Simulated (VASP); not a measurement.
Method: PBE GGA, VASP's PBE PAW potentials (set 64) (plane waves; VASP 6.6.1).

Input for VASP

### POSCAR
```
La
1
    3.7963100000     0.0000000000     0.0000000000
   -1.8981550000     3.2877010000     0.0000000000
    0.0000000000     0.0000000000    12.0412600000
La
4
Direct
 -0.0150000000   0.0043530000  -0.0009760000
  0.0076540000  -0.0081920000   0.5005220000
  0.3373390000   0.6490040000   0.2494020000
  0.6700070000   0.3548350000   0.7510520000
```

KPOINTS:
```
Regular mesh
0
Gamma
7 7 2
0 0 0
```

### INCAR
```
SYSTEM = La
PREC = Accurate
ENCUT = 300
EDIFF = 1E-6
NELM = 100
ALGO = Normal
LREAL = .FALSE.
LASPH = .TRUE.
ISMEAR = -1
SIGMA = 0.1
GGA = PE
LMAXMIX = 6
LWAVE = .FALSE.
LCHARG = .FALSE.
ISIF = 2
```

POTCAR, in this order: La (PBE.64 set). Program: vasp_std.

The resulting files:

OSZICAR:
```
       N       E                     dE             d eps       ncg     rms          rms(c)
DAV:   1     0.500578118372E+03    0.50058E+03   -0.10872E+04  2640   0.146E+03
DAV:   2     0.797687413053E+02   -0.42081E+03   -0.41670E+03  3856   0.430E+02
DAV:   3    -0.644158334763E+01   -0.86210E+02   -0.85236E+02  4658   0.243E+02
DAV:   4    -0.176082539392E+02   -0.11167E+02   -0.10916E+02  4896   0.836E+01
DAV:   5    -0.193841874932E+02   -0.17759E+01   -0.17120E+01  5144   0.314E+01    0.476E+00
DAV:   6    -0.196113939950E+02   -0.22721E+00   -0.25751E+00  5000   0.123E+01    0.242E+00
DAV:   7    -0.196817450442E+02   -0.70351E-01   -0.99905E-01  5056   0.576E+00    0.120E+00
DAV:   8    -0.196373421947E+02    0.44403E-01   -0.40725E-01  4992   0.334E+00    0.392E-01
DAV:   9    -0.196426113663E+02   -0.52692E-02   -0.50394E-02  4704   0.138E+00    0.136E-01
DAV:  10    -0.196429498787E+02   -0.33851E-03   -0.54440E-03  5024   0.469E-01    0.104E-01
DAV:  11    -0.196431733985E+02   -0.22352E-03   -0.23373E-03  4640   0.281E-01    0.696E-02
DAV:  12    -0.196435699164E+02   -0.39652E-03   -0.19573E-03  4224   0.264E-01    0.473E-02
DAV:  13    -0.196434536243E+02    0.11629E-03   -0.66494E-04  4936   0.176E-01    0.277E-02
DAV:  14    -0.196434486826E+02    0.49417E-05   -0.28205E-04  4784   0.104E-01    0.122E-02
DAV:  15    -0.196434549453E+02   -0.62627E-05   -0.67867E-05  4000   0.445E-02    0.733E-03
DAV:  16    -0.196434561072E+02   -0.11619E-05   -0.20314E-05  4000   0.227E-02    0.399E-03
DAV:  17    -0.196434555937E+02    0.51351E-06   -0.95331E-06  2672   0.193E-02
   1 F= -.19643456E+02 E0= -.19545507E+02  d E =-.195896E+00
```

File OUTCAR:
```
------------------------ aborting loop because EDIFF is reached ----------------------------------------
  FORCE on cell =-STRESS in cart. coord.  units (eV):
  Direction    XX          YY          ZZ          XY          YZ          ZX
  --------------------------------------------------------------------------------------
  Total       -0.8559364     -0.5939188      0.2349451      0.0746808     -0.0034777     -0.0010794
  in kB       -9.1248591     -6.3315753      2.5046734      0.7961478     -0.0370748     -0.0115068
  external PRESSURE =      -4.3172536 kB  Pullay stress =       0.0000000 kB
  volume of cell :      150.29
      direct lattice vectors                 reciprocal lattice vectors
     3.796310000  0.000000000  0.000000000     0.263413683  0.152081956  0.000000000
    -1.898155000  3.287701000  0.000000000     0.000000000  0.304163913  0.000000000
     0.000000000  0.000000000 12.041260000     0.000000000  0.000000000  0.083047787
 POSITION                                       TOTAL-FORCE (eV/Angst)
 -----------------------------------------------------------------------------------
      3.73110      0.01431     12.02951         0.033989     -0.008144      0.030385
     -1.85355      3.26077      6.02692        -0.023007      0.014440     -0.017873
      0.04873      2.13373      3.00311        -0.027184      0.035235      0.019326
      1.87002      1.16659      9.04361         0.016201     -0.041531     -0.031838
 -----------------------------------------------------------------------------------
    total drift:                               -0.001656     -0.001155      0.000127
  FREE ENERGIE OF THE ION-ELECTRON SYSTEM (eV)
  ---------------------------------------------------
  free  energy   TOTEN  =       -19.6434555937 eV

  energy  without entropy=      -19.4475592230  energy(sigma->0) =      -19.54550741
```
(Selected blocks of OUTCAR.)

At this cut-off the stress carries a Pulay error, which pulls relaxed volumes low.

The structure comes from a computed database's La entry; how it stands against other phases isn't given here. The cell was not relaxed at this level, atoms are displaced from their ideal sites.
